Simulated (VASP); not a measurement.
Elastic constants (GPa) of a crystal from VASP with PBEsol GGA, VASP's PBE PAW potentials (set 64):

```tsv
	xx	yy	zz	yz	xz	xy
xx	476.6	146.6	213.3	0.0	0.0	0.0
yy	146.6	476.6	213.3	0.0	0.0	0.0
zz	213.3	213.3	486.6	0.0	0.0	0.0
yz	0.0	0.0	0.0	162.5	0.0	0.0
xz	0.0	0.0	0.0	0.0	162.5	0.0
xy	0.0	0.0	0.0	0.0	0.0	59.9
```

Finite-difference elastic constants of metals are sensitive to mesh and smearing; shear constants can be off by tens of GPa.

### Question
Work out the Voigt, Reuss and Hill moduli, Young's modulus and Poisson's ratio.

### Answer
All eigenvalues are positive (smallest 59.9 GPa), so the crystal is stable. K_V = (C11+C22+C33+2(C12+C13+C23))/9 = (1439.8 + 2×573.2)/9 = 287.4 GPa; G_V = (1439.8 − 573.2 + 3×384.9)/15 = 134.8 GPa. From the compliances, K_R = 285.6 GPa and G_R = 115.8 GPa. Hill: K = 286.5 GPa, G = 125.3 GPa, E = 9KG/(3K+G) = 328.0 GPa, ν = (3K−2G)/(2(3K+G)) = 0.309. K/G = 2.29, above Pugh's 1.75; universal anisotropy A^U = 0.83.

### Question
With a density of 15.23 g/cm³, what are the mean sound speeds?

### Answer
v_l = √((K+4G/3)/ρ) = 5.46 km/s and v_t = √(G/ρ) = 2.87 km/s. The crystal is NbIr (space group P4/mmm), tetragonal.

The structure comes from a computed database's NbIr entry (P4/mmm); how it stands against other phases isn't given here. It was relaxed first.
